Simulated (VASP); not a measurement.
Write the native input for VASP 6.6.1 that does the following.

```
Task                   : single point
Functional             : PBE
Potentials or basis    : VASP PAW PBE potentials, release 64 (Ru_pv, In_d)
Cutoff                 : 520 eV
k mesh                 : 4 × 4 × 3
Occupations            : gaussian, width 0.1 eV
Spin                   : no spin polarisation
Dipole correction      : no
Further INCAR settings : ALGO = Fast; EDIFF = 1e-06; NBANDS = 35
```

The structure of InRu (a cell with a defect) lies in POSCAR:

```
InRu
1.0
    0.0367500000      4.2897960000      0.0296380000
    4.3189560000      0.0367500000     -0.0032830000
    2.1819500000      2.1262950000     -5.2836650000
Ru In
2 2
Direct
    0.7152054793      0.2455359173      0.4764428035
    0.2831811842      0.7410461872      0.4773726323
    0.3630322553      0.2988141174      0.2181344849
    0.6241765150      0.5606646867      0.7503143521
```

The cell was built by a generator and needn't be a form met in nature.

The input as run:

INCAR

```
SYSTEM = InRu
ALGO = Fast
EDIFF = 1E-6
ENCUT = 520
GGA = PE
ISIF = 2
ISMEAR = 0
LASPH = .True.
LCHARG = .False.
LREAL = .False.
LWAVE = .False.
NBANDS = 35
NELM = 100
PREC = Accurate
SIGMA = 0.1
```

KPOINTS

```
k-points
0
Gamma
  4 4 3
  0 0 0
```

Potentials or basis: VASP PAW PBE potentials, release 64 (Ru_pv, In_d).

Command:

```sh
$ cat potpaw_PBE.64/Ru_pv/POTCAR potpaw_PBE.64/In_d/POTCAR > POTCAR
$ mpirun -np 1 vasp_std > vasp.out
```

It gave:

The pressure is 13.1 GPa, the largest force is 4.209 eV/Å and the band gap on the k mesh is none (metal or under the smearing width).

Caveat: the k mesh is coarse (spacing up to 0.40 Å⁻¹), so the values aren't converged.

Run time: 41 s on 1 thread of Intel(R) Xeon(R) 6975P-C (Granite Rapids) (shared host), peak memory 0.25 GiB.
